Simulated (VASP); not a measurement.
A run of VASP 6.6.1 is set up as follows.

Contents of INCAR:

```
SYSTEM = Li
ALGO     = Normal         ! electronic algorithm
EDIFF    = 1E-6           ! SCF threshold, eV
ENCUT    = 520            ! plane-wave cutoff, eV
GGA      = PE             ! functional
ISIF     = 2              ! what is computed and relaxed
ISMEAR   = 0              ! smearing method
LASPH    = .TRUE.         ! aspherical terms in the spheres
LCHARG   = .FALSE.        ! write CHGCAR
LREAL    = .FALSE.        ! projectors in reciprocal space
LWAVE    = .FALSE.        ! write WAVECAR
NBANDS   = 20             ! bands
NELM     = 100            ! most SCF steps
PREC     = Accurate       ! precision mode
SIGMA    = 0.1            ! smearing width, eV
```

KPOINTS

```
k-points
0
G
  8 8 8
  0 0 0
```

Contents of POSCAR:

```
Li
1.0
    5.4127174566      0.0000000000      0.0000000000
    0.0000000000      5.4127174566      0.0000000000
    0.0000000000      0.0000000000      5.4127174566
Li
7
Direct
    0.5000000000      0.5000000000      0.0000000000
    0.0000000000      0.5000000000      0.5000000000
    0.5000000000      0.0000000000      0.5000000000
    0.5000000000      0.5000000000      0.5000000000
    0.5000000000      0.0000000000      0.0000000000
    0.0000000000      0.5000000000      0.0000000000
    0.0000000000      0.0000000000      0.5000000000
```

Potentials or basis: VASP PAW PBE potentials, release 64 (Li_sv).

The run is started by

```sh
$ cat potpaw_PBE.64/Li_sv/POTCAR > POTCAR
$ mpirun -np 1 vasp_std > vasp.out
```

Q: What does it give for the band gap on the k mesh?

A: None (metal or under the smearing width).

The PBE single point behind this (7 atoms in its input) took 68 s (wall time) on one MPI rank of Intel Xeon Platinum 8259CL (Skylake/Cascade Lake). The host was shared, so the time is rough.
